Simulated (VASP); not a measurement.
Calculation: PBE GGA, VASP's PBE PAW potentials (set 64) (plane waves; VASP).

Input for VASP

### INCAR
```
EDIFF = 1E-6
GGA = PE   # PBE
SYSTEM = HfN
LCHARG = .FALSE.
NELM = 100
ENCUT = 520
LREAL = .FALSE.   # projection in real space or not
PREC = Accurate
ISIF = 2   # forces and stress, cell fixed
SIGMA = 0.1   # width (eV)
ALGO = Normal   # blocked Davidson
LMAXMIX = 6   # l cut-off of mixed one-centre charges
LWAVE = .FALSE.
ISMEAR = 1
LASPH = .TRUE.   # aspherical one-centre terms
```

**KPOINTS**
```
kpoints
0
Gamma
 13 13 13
0 0 0
```

POSCAR:
```
HfN
3.172490
  0.0000000000   0.7171505663   0.6969181936
  0.7026720336   0.0000000000   0.6969181936
  0.7026720336   0.7171505663   0.0000000000
Hf N
1 1
Cart
  0.0000000000   0.0000000000   0.0000000000
  0.7089834338   0.7171505663   0.6969181936
```

POTCAR, in this order: Hf_pv N (PBE.64 set). Program: vasp_std.

### Question
What will the output report for the number of irreducible k-points (NKPTS), number of bands (NBANDS), largest plane-wave count, number of space-group operations, FFT grid (NGX, NGY, NGZ)?

### Answer

The number of irreducible k-points (NKPTS) is 343. The number of bands (NBANDS) comes out as 11 and the largest plane-wave count comes out as 618. The number of space-group operations comes out as 4 and the FFT grid (NGX, NGY, NGZ) is 24 × 24 × 24.

The compound is HfN in the rock salt structure. The cell was not relaxed at this level, atoms are displaced from their ideal sites. The electron count is odd and the run is not spin-polarised, which forces a metal.
